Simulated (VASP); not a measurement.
# Y2SnC2F2 in VASP: single point with PBE

Aim: the single point of Y2SnC2F2 with PBE.

All numbers are computed with VASP 6.6.1; they aren't measurements. Logs are shortened: lines on timing, memory, paths and dates and some standing lists are left out, and cuts for length are marked.

### Step 1. The cell of the first run

The cell holds a slab with vacuum, 7 atoms: a = 3.567 Å, b = 3.567 Å, c = 40.500 Å, α = 90.00°, β = 90.00°, γ = 120.00°.

### Step 2. Single point, PBE

INCAR reads:

```
SYSTEM = Y2SnC2F2
PREC     = Accurate       ! precision mode
ENCUT    = 520            ! plane-wave cutoff, eV
EDIFF    = 1E-6           ! SCF threshold, eV
ISMEAR   = 0              ! smearing method
SIGMA    = 0.01           ! smearing width, eV
LREAL    = .FALSE.        ! projectors in reciprocal space
LASPH    = .TRUE.         ! aspherical terms in the spheres
NELM     = 80             ! most SCF steps
ALGO     = Normal         ! electronic algorithm
ISIF     = 2              ! what is computed and relaxed
LWAVE    = .FALSE.        ! write WAVECAR
LCHARG   = .FALSE.        ! write CHGCAR
LDIPOL   = .TRUE.       
IDIPOL   = 3            
DIPOL    = 0.5 0.5 0.501
GGA      = PE             ! functional
NBANDS   = 38             ! bands
LUSENCCL = .FALSE.
```

KPOINTS reads:

```
Automatic mesh
0
G
  6 6 1
  0 0 0
```

POSCAR reads:

```
Y2SnC2F2
1.0
    3.5671069999      0.0000000000      0.0000000000
   -1.7835534999      3.0892052799      0.0000000000
    0.0000000000      0.0000000000     40.5000000000
Sn C Y F
1 2 2 2
Direct
    0.3333333333      0.6666666667      0.3937654491
    0.6666666667      0.3333333333      0.3930949682
    0.0000000000      0.0000000000      0.5442267827
    0.6666666667      0.3333333333      0.5780003090
    0.3333333333      0.6666666667      0.5104462951
    0.3333333333      0.6666666667      0.6069050318
    0.6666666667      0.3333333333      0.4817196779
```

Potentials or basis: VASP PAW PBE potentials, release 64 (Sn_d, C, Y_sv, F).

Command:

```
$ cat potpaw_PBE.64/Sn_d/POTCAR potpaw_PBE.64/C/POTCAR potpaw_PBE.64/Y_sv/POTCAR potpaw_PBE.64/F/POTCAR > POTCAR
$ mpirun -np 1 vasp_std > vasp.out
```

OUTCAR:

```text
SYSTEM = Y2SnC2F2
   PREC = Accurate
   ENCUT = 520
   EDIFF = 1E-6
   ISMEAR = 0
   LREAL = .FALSE.
   LASPH = .TRUE.
   NELM = 80
   ISIF = 2
   GGA = PE

 ion  position               nearest neighbor table
   1  0.333  0.667  0.394-   2 2.06   2 2.06   2 2.06
   2  0.667  0.333  0.393-   1 2.06   1 2.06   1 2.06
   3  0.000  0.000  0.544-   4 2.47   4 2.47   4 2.47   5 2.47   5 2.47   5 2.47
   4  0.667  0.333  0.578-   6 2.37   6 2.37   6 2.37   3 2.47   3 2.47   3 2.47   5 3.42   5 3.42
                             5 3.42
   5  0.333  0.667  0.510-   7 2.37   7 2.37   7 2.37   3 2.47   3 2.47   3 2.47   4 3.42   4 3.42
                             4 3.42
   6  0.333  0.667  0.607-   4 2.37   4 2.37   4 2.37
   7  0.667  0.333  0.482-   5 2.37   5 2.37   5 2.37

  LATTYP: Found a hexagonal cell.
 ALAT       =     3.5671069999
 C/A-ratio  =    11.3537384780

  Lattice vectors:

 A1 = (   3.5671069999,   0.0000000000,   0.0000000000)
 A2 = (  -1.7835534999,   3.0892052799,   0.0000000000)
 A3 = (   0.0000000000,   0.0000000000,  40.5000000000)

Analysis of symmetry for initial positions (statically):
=====================================================================
 Subroutine PRICEL returns:
 Original cell was already a primitive cell.

 Routine SETGRP: Setting up the symmetry group for a
 hexagonal supercell.

 Subroutine GETGRP returns: Found  6 space group operations
 (whereof  6 operations were pure point group operations)
 out of a pool of 24 trial point group operations.

The static configuration has the point symmetry C_3v.

Analysis of symmetry for dynamics (positions and initial velocities):
=====================================================================
 Subroutine PRICEL returns:
 Original cell was already a primitive cell.

 Routine SETGRP: Setting up the symmetry group for a
 hexagonal supercell.

 Subroutine GETGRP returns: Found  6 space group operations
 (whereof  6 operations were pure point group operations)
 out of a pool of 24 trial point group operations.

The dynamic configuration has the point symmetry C_3v.

 Subroutine INISYM returns: Found  6 space group operations
 (whereof  6 operations are pure point group operations),
 and found     1 'primitive' translations

----------------------------------------------------------------------------------------

                                     Primitive cell

  volume of cell :     446.2908

  direct lattice vectors                    reciprocal lattice vectors
     3.567107000  0.000000000  0.000000000     0.280339222  0.161853925 -0.000000000
    -1.783553500  3.089205280  0.000000000     0.000000000  0.323707850  0.000000000
     0.000000000  0.000000000 40.500000000     0.000000000 -0.000000000  0.024691358

  length of vectors
     3.567107000  3.567107000 40.500000000     0.323707850  0.323707850  0.024691358

  position of ions in fractional coordinates (direct lattice)
     0.333333333  0.666666667  0.393765449
     0.666666667  0.333333333  0.393094968
     0.000000000  0.000000000  0.544226783
     0.666666667  0.333333333  0.578000309
     0.333333333  0.666666667  0.510446295
     0.333333333  0.666666667  0.606905032
     0.666666667  0.333333333  0.481719678

  ion indices of the primitive-cell ions
   primitive index   ion index
                 1           1
                 2           2
                 3           3
                 4           4
                 5           5
                 6           6
                 7           7

----------------------------------------------------------------------------------------

 KPOINTS: Automatic mesh

Automatic generation of k-mesh.
 Grid dimensions read from file:
 generate k-points for:    6    6    1

 Generating k-lattice:

  Cartesian coordinates                     Fractional coordinates (reciprocal lattice)
     0.046723204  0.026975654 -0.000000000     0.166666667  0.000000000  0.000000000
     0.000000000  0.053951308  0.000000000     0.000000000  0.166666667  0.000000000
     0.000000000 -0.000000000  0.024691358     0.000000000  0.000000000  1.000000000

  Length of vectors
     0.053951308  0.053951308  0.024691358

  Shift w.r.t. Gamma in fractional coordinates (k-lattice)
     0.000000000  0.000000000  0.000000000

 Subroutine IBZKPT returns following result:
 ===========================================

 Found      7 irreducible k-points:

 Following reciprocal coordinates:
            Coordinates               Weight
  0.000000  0.000000  0.000000      1.000000
  0.166667  0.000000  0.000000      6.000000
  0.333333  0.000000  0.000000      6.000000
  0.500000  0.000000  0.000000      3.000000
  0.166667  0.166667  0.000000      6.000000
  0.333333  0.166667  0.000000     12.000000
  0.333333  0.333333  0.000000      2.000000
   k-points           NKPTS =      7   k-points in BZ     NKDIM =      7   number of bands    NBANDS=     38
   number of dos      NEDOS =    301   number of ions     NIONS =      7
   total plane-waves  NPLWV = 250880
   dimension x,y,z NGX =    28 NGY =   28 NGZ =  320
   dimension x,y,z NGXF=    56 NGYF=   56 NGZF=  640
   ions per type =               1   2   2   2
   NGX,Y,Z   is equivalent  to a cutoff of  13.05, 13.05, 13.14 a.u.
   NGXF,Y,Z  is equivalent  to a cutoff of  26.10, 26.10, 26.27 a.u.
 SYSTEM =  Y2SnC2F2
   PREC   = accura    normal or accurate (medium, high low for compatibility)
   ISTART =      0    job   : 0-new  1-cont  2-samecut
   ICHARG =      2    charge: 1-file 2-atom 10-const
   ISPIN  =      1    spin polarized calculation?
   LNONCOLLINEAR =      F non collinear calculations
   LSORBIT =      F    spin-orbit coupling
   LASPH  =      T    aspherical Exc in radial PAW
   ENCUT  =  520.0 eV  38.22 Ry    6.18 a.u.   6.63  6.63 75.30*2*pi/ulx,y,z
   NELM   =     80;   NELMIN=  2; NELMDL= -5     # of ELM steps
   EDIFF  = 0.1E-05   stopping-criterion for ELM
   LREAL  =      F    real-space projection
   EDIFFG = 0.1E-04   stopping-criterion for IOM
   NSW    =      0    number of steps for IOM
   IBRION =     -1    ionic relax: 0-MD 1-quasi-New 2-CG
   NFREE  =      0    steps in history (QN), initial steepest desc. (CG)
   ISIF   =      2    stress and relaxation
   ISYM   =      2    0-nonsym 1-usesym 2-fastsym
   POTIM  = 0.5000    time-step for ionic-motion
   TEBEG  =    0.0;   TEEND  =   0.0 temperature during run
   PSTRESS=    0.0 pullay stress
   NELECT =      58.0000    total number of electrons
   NUPDOWN=      -1.0000    fix difference up-down
   EMIN   =  10.00;   EMAX   =-10.00  energy-range for DOS
   EFERMI =   0.00;   METHOD = LEGACY
   ISMEAR =     0;   SIGMA  =   0.01  broadening in eV -4-tet -1-fermi 0-gaus
   EFERMI_NEDOS =   21; number of points for ismear=-14 and -15
   IALGO  =     38    algorithm
   IMIX   =      4    mixing-type and parameters
     AMIX     =   0.40;   BMIX     =  1.00
     AMIX_MAG =   1.60;   BMIX_MAG =  1.00
  volume/ion in A,a.u.               =      63.76       430.25
  Fermi-wavevector in a.u.,A,eV,Ry     =   0.829236  1.567029  9.355808  0.687632
  Thomas-Fermi vector in A             =   1.941749
   LORBIT       =      0    0 simple, 1 ext, 2 COOP (PROOUT), +10 PAW based schemes
   GGA     = PE    functional components
   LHFCALC =     F    Hartree Fock is set to
   AEXX    =    0.0000 exact exchange contribution
   IVDW    =     0    specifies the selected vdW correction
   LEPSILON=     F    determine dielectric tensor
   LRPA    =     F    only Hartree local field effects (RPA)
 non-spin polarized calculation
 Gauss-broadening in eV      SIGMA  =   0.01
  energy-cutoff  :      520.00
  volume of cell :      446.29
 maximum number of plane-waves:     12175
 NGX is ok and might be reduce to    28
   NGX = 13   NGY = 13   NGZ =151

 dipolmoment           0.000000      0.000000      0.000196 electrons x Angstroem

 number of electron      58.0000003 magnetization

 dipolmoment           0.000000      0.000000     -0.002378 electrons x Angstroem

 Free energy of the ion-electron system (eV)
  ---------------------------------------------------
  ext. energy  EPLUGINS =         0.00000000
  ---------------------------------------------------
  free energy    TOTEN  =       -48.10393682 eV

  energy without entropy =      -48.10393682  energy(sigma->0) =      -48.10393682

 E-fermi :  -2.0074     XC(G=0):  -2.9584

 val. band max:       -2.0908433040   @ k =   0.0000   0.0000   0.0000
 cond. band min:      -1.2690370989   @ k =   0.0000   0.0000   0.0000
 fundamental gap:      0.8218062051
 Fermi energy:        -2.0073967366

 k-point     1 :       0.0000    0.0000    0.0000
  band No.  band energies     occupation
      1     -43.6063      2.00000
      2     -43.5468      2.00000
      3     -26.5042      2.00000
      4     -26.4651      2.00000
      5     -23.6173      2.00000
      6     -23.5950      2.00000
[... 30 lines left out ...]
     37       2.2030      0.00000
     38       2.3538      0.00000

 k-point     2 :       0.1667    0.0000    0.0000
  band No.  band energies     occupation
      1     -43.5881      2.00000
      2     -43.5356      2.00000
      3     -26.5308      2.00000
      4     -26.4961      2.00000
      5     -23.8035      2.00000
      6     -23.5713      2.00000
[... 30 lines left out ...]
     37       2.6326      0.00000
     38       2.7715      0.00000
[... 162 lines left out ...]
     37       3.5576      0.00000
     38       3.9778      0.00000

 k-point     7 :       0.3333    0.3333    0.0000
  band No.  band energies     occupation
      1     -43.5116      2.00000
      2     -43.5087      2.00000
      3     -26.6513      2.00000
      4     -26.6133      2.00000
      5     -23.8744      2.00000
      6     -23.6785      2.00000
[... 30 lines left out ...]
     37       3.5204      0.00000
     38       4.0504      0.00000

------------------------ aborting loop because EDIFF is reached ----------------------------------------

 vacuum level on the upper side and lower side of the slab       (xc-potential included)        -0.025         0.014

  FORCE on cell =-STRESS in cart. coord.  units (eV):
  Direction    XX          YY          ZZ          XY          YZ          ZX
  --------------------------------------------------------------------------------------
  -------------------------------------------------------------------------------------
  Total        1.0909164      1.0909164      0.6514151      0.0000000      0.0000000      0.0000000
  in kB        3.9163736      3.9163736      2.3385705      0.0000000      0.0000000      0.0000000
  external PRESSURE =       3.3904392 kB  Pullay stress =       0.0000000 kB

 VOLUME and BASIS-vectors are now :
 -----------------------------------------------------------------------------
  energy-cutoff  :      520.00
  volume of cell :      446.29
      direct lattice vectors                 reciprocal lattice vectors
     3.567107000  0.000000000  0.000000000     0.280339222  0.161853925 -0.000000000
    -1.783553500  3.089205280  0.000000000     0.000000000  0.323707850  0.000000000
     0.000000000  0.000000000 40.500000000     0.000000000 -0.000000000  0.024691358

 POSITION                                       TOTAL-FORCE (eV/Angst)
 -----------------------------------------------------------------------------------
     -0.00000      2.05947     15.94750         0.000000     -0.000000     -0.075244
      1.78355      1.02974     15.92035        -0.000000      0.000000     -0.029950
      0.00000      0.00000     22.04118         0.000000     -0.000000      0.002972
      1.78355      1.02974     23.40901         0.000000     -0.000000      0.049636
     -0.00000      2.05947     20.67307         0.000000     -0.000000      0.028557
     -0.00000      2.05947     24.57965         0.000000     -0.000000      0.029427
      1.78355      1.02974     19.50965         0.000000     -0.000000     -0.005398
 -----------------------------------------------------------------------------------
    total drift:                               -0.000002      0.000001     -0.000470

  FREE ENERGIE OF THE ION-ELECTRON SYSTEM (eV)
  ---------------------------------------------------
  free  energy   TOTEN  =       -48.1039368173 eV

  energy  without entropy=      -48.1039368173  energy(sigma->0) =      -48.10393682

 vacuum level on the upper side and lower side of the slab         2.196         2.235
```

Run time: 38 s. Hardware: 1 × NVIDIA H100 80GB with 1 thread of AMD EPYC 7R13 (Zen 3), shared host; peak memory 1.6 GiB.

What came out:

```yaml
Free_energy: -48.1039 eV
Largest_force: 0.075 eV/Å
Band_gap_on_the_k_mesh: 0.82 eV
```

Forces on the atoms (eV/Å):
```
Sn   0.000  0.000 -0.075
C    0.000  0.000 -0.030
C    0.000  0.000  0.003
Y    0.000  0.000  0.050
Y    0.000  0.000  0.029
F    0.000  0.000  0.029
F    0.000  0.000 -0.005
```

Levels at points of the mesh, in eV from the valence-band top:
| k point | band 27 | band 28 | band 29 | band 30 | band 31 | band 32 |
| --- | --- | --- | --- | --- | --- | --- |
| (0.00, 0.00, 0.00) | -0.86 | 0.00 | 0.00 | 0.82 | 2.89 | 3.15 |
| (0.50, 0.00, 0.00) | -0.79 | -0.60 | -0.17 | 1.13 | 1.93 | 2.58 |

Caveat: spin-orbit coupling is left out, which moves the levels of the heavy elements.
